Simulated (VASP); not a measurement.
The system is AsS2.

```
CELL_PARAMETERS angstrom
3.64942 0.00000 0.00000
-1.82471 3.16049 0.00000
0.00000 0.00000 5.91358
ATOMIC_POSITIONS crystal
As 0.00000 0.00000 0.00000
S 0.33333 0.66667 0.25000
S 0.66667 0.33333 0.75000
```

The cell was built by a generator and needn't be a form met in nature.

- Program: VASP 6.6.1
- Task: relaxation of cell and atoms
- Functional: r2SCAN
- Potentials or basis: VASP PAW PBE potentials, release 64 (As, S)
- Cutoff: 600 eV
- k mesh: 8 × 8 × 5
- Occupations: gaussian, width 0.05 eV
- Spin: no spin polarisation

At the start: pressure -7.6 GPa; volume 22.74 Å³/atom.

**Question.** How do energy, volume and symmetry change on relaxing?

**Answer.** Over 12 steps the energy falls by 82.8 meV/atom and the volume is 20.86 Å³/atom (-8.3 %); space group P-3m1 (No. 164, to 0.05 Å).

The path:
| step | energy change (eV) | largest force (eV/Å) | pressure (GPa) | volume (Å³) |
| --- | --- | --- | --- | --- |
| 1 | 0.0000 | 0.7080 | -7.61 | 68.21 |
| 2 | -0.1857 | 0.6709 | 4.75 | 58.07 |
| 3 | -0.2271 | 0.1908 | 0.25 | 60.81 |
| 4 | -0.2428 | 0.0192 | 0.18 | 60.65 |
| 5 | -0.2436 | 0.0803 | 0.19 | 60.60 |
| 6 | -0.2436 | 0.0861 | 0.19 | 60.60 |
| 7 | -0.2446 | 0.0838 | 0.09 | 60.80 |
| 8 | -0.2466 | 0.0765 | -0.17 | 61.40 |
| 9 | -0.2476 | 0.0713 | -0.59 | 62.60 |
| 10 | -0.2481 | 0.0439 | -0.41 | 62.59 |
| 11 | -0.2485 | 0.0022 | -0.12 | 62.58 |
| 12 | -0.2485 | 0.0114 | -0.07 | 62.57 |

Final structure:
```yaml
crystal:
  lattice:
    - [3.45464, 0.00000, 0.00000]
    - [-1.72732, 2.99180, 0.00000]
    - [0.00000, 0.00000, 6.05423]
  atoms:
    - { symbol: As, position: [0.00000, 0.00000, 0.00000] }
    - { symbol: S, position: [0.33333, 0.66667, 0.23927] }
    - { symbol: S, position: [0.66667, 0.33333, 0.76073] }
```

Caveat: the PAW data sets were made with another functional, which shifts forces and pressure a little.

The r2SCAN cell relaxation behind this (3 atoms in its input) took 12 min (wall time) on one MPI rank of Intel Xeon 6975P-C (Granite Rapids). The command was `mpirun -np 1 vasp_std > vasp.out`. The host was shared with other jobs, which can slow a run.
